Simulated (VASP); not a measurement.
Runs of VASP 6.6.1 on EuMo. Symmetry: Pm-3m, No. 221, cubic system. The conventional cell has a = 3.531 Å, b = 3.531 Å, c = 3.531 Å, α = 90.00°, β = 90.00°, γ = 90.00°. Eu (site symmetry m-3m) is surrounded by 8 Mo at 3.06 Å. Mo (site symmetry m-3m) has 8 Eu at 3.06 Å as nearest neighbours. The cell was built by a generator and needn't be a form met in nature.

```csv
level,other keys,gap on the mesh (eV),pressure (GPa),moment (μB),relaxed volume (Å³/atom)
PW91,-,none,0.0,5.74,(a)
PBEsol,-,none,0.0,5.90,20.30
LDA,IMIX = 1; AMIX = 0.1; NBANDS = 40,none,-0.1,6.14,19.54
RPBE,-,none,0.1,3.93,(b)
LDA,-,none,0.0,6.14,19.54
```

Alike in all rows: task relaxation of cell and atoms; potentials or basis VASP PAW PBE potentials, release 64 (Eu, Mo_sv); spin collinear, ferromagnetic start; cell relaxed; k mesh 6 × 6 × 6; cutoff (eV) 600; smearing fermi-dirac 0.05 eV.

**Question.** Estimate the missing entries.

**Answer.** (a) 21.79; (b) 24.87.

Caveats: the PAW data sets were made with another functional, which shifts forces and pressure a little; spin-orbit coupling is left out, which moves the levels of the heavy elements; without U or exact exchange the f levels are misplaced, which can close gaps and shift moments and volumes.

A k mesh can miss the band edges, and the runs leave out spin-orbit coupling on Eu, Mo.

A gap of «none» marks a metal or a gap under the smearing width.

Runs at the PBE level aren't shown here.

Wall time of the runs with 2 atoms in the input: RPBE cell relaxation, 3.4 min; PBEsol cell relaxation, 3.6 min; PW91 cell relaxation, 4.9 min; LDA cell relaxation (2 runs), 3.6 to 12 min each. They ran on one MPI rank of AMD EPYC 9R45 (Zen 5). Launch command: `mpirun -np 1 vasp_std > vasp.out`. This isn't a like-for-like benchmark. The hosts were shared, so the times are rough.
